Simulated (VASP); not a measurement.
Crystal: TiMoSe3.

```
Ti Mo Se
1.0
     4.51231    0.00000    0.00000
     0.00000    4.51231    0.00000
     0.00000    0.00000    4.69381
Ti Mo Se
1 1 3
Direct
  0.50000 0.50000 0.50000
  0.00000 0.00000 0.00000
  0.00000 0.00000 0.50000
  0.50000 0.00000 0.00000
  0.00000 0.50000 0.00000
```

The cell was built by a generator and needn't be a form met in nature.

- Program: VASP 6.6.1
- Task: relaxation of cell and atoms
- Functional: PBE
- Potentials or basis: VASP PAW PBE potentials, release 64 (Ti_sv, Mo_sv, Se)
- Cutoff: 520 eV
- k mesh: 3 × 3 × 3
- Occupations: gaussian, width 0.15 eV
- Spin: no spin polarisation

At the start: pressure 29.0 GPa; volume 19.11 Å³/atom.

Problem. How do energy, volume and symmetry change on relaxing?

Solution. Over 8 steps the energy falls by 346.8 meV/atom and the volume is 23.84 Å³/atom (+24.7 %); space group Pm-3m (No. 221, to 0.05 Å).

The path:
```csv
step,energy change (eV),largest force (eV/Å),pressure (GPa),volume (Å³)
1,0.0000,0.0000,29.03,95.57
2,49.7520,0.0000,3.12,151.88
3,0.9057,0.0000,-12.14,165.05
4,0.0978,0.0000,-11.26,154.28
5,-1.5531,0.0000,7.61,110.46
6,-1.7252,0.0000,0.58,117.97
7,-1.7282,0.0000,-0.43,119.23
8,-1.7342,0.0000,-0.41,119.19
```

Final structure:
```xyz
5
Lattice="4.9104 0.0000 0.0000 0.0000 4.9104 0.0000 0.0000 0.0000 4.9434" Properties=species:S:1:pos:R:3 pbc="T T T"
Ti    2.4552    2.4552    2.4717
Mo    0.0000    0.0000    0.0000
Se    0.0000    0.0000    2.4717
Se    2.4552    0.0000    0.0000
Se    0.0000    2.4552    0.0000
```

Caveat: the k mesh is coarse (spacing up to 0.46 Å⁻¹), so the values aren't converged; the volume moved by over 15 % at a fixed basis, so the end points are rough; the relaxation stopped at a loose force limit of 0.08 eV/Å, so its end isn't a converged minimum.

The PBE cell relaxation behind this (5 atoms in its input) needed 2.7 min of wall time on one MPI rank of Intel Xeon 6975P-C (Granite Rapids). Launch command: `mpirun -np 1 vasp_std > vasp.out`. The host was shared with other jobs, which can slow a run.
